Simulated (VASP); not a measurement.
Here is the system:

```yaml
crystal:
  lattice:
    - [3.95971, 0.00000, 0.00000]
    - [0.00000, 2.84152, 2.85122]
    - [0.00000, -2.84152, 2.85122]
  atoms:
    - { symbol: K, position: [0.50000, 0.51236, 0.51236] }
    - { symbol: Nb, position: [0.00000, 0.00041, 0.00041] }
    - { symbol: O, position: [0.00000, 0.53277, 0.02873] }
    - { symbol: O, position: [0.00000, 0.02873, 0.53277] }
    - { symbol: O, position: [0.50000, 0.03375, 0.03375] }
```

Computed with PBEsol GGA, VASP's PBE PAW potentials (set 64) (plane waves; VASP 6.6.1). Settings: 520 eV cut-off, 10×10×10 Γ-centred mesh, Gaussian smearing of 0.010 eV, potentials K_sv Nb_sv O.

Task: Estimate the energy per atom (σ→0), band gap (on the k-mesh) with the smallest direct gap where there is one.

Result: 
```
Property                                     Result
-----------------------------------  --------------
band gap (on the k-mesh)                    1.93 eV
smallest direct gap (on the k-mesh)         2.77 eV
energy per atom (σ→0)                -8.146 eV/atom
```

The absolute energy has meaning only against runs of the same code, potentials and settings.

The structure comes from a computed database's KNbO3 entry (Amm2); how it stands against other phases isn't given here. It was relaxed first.
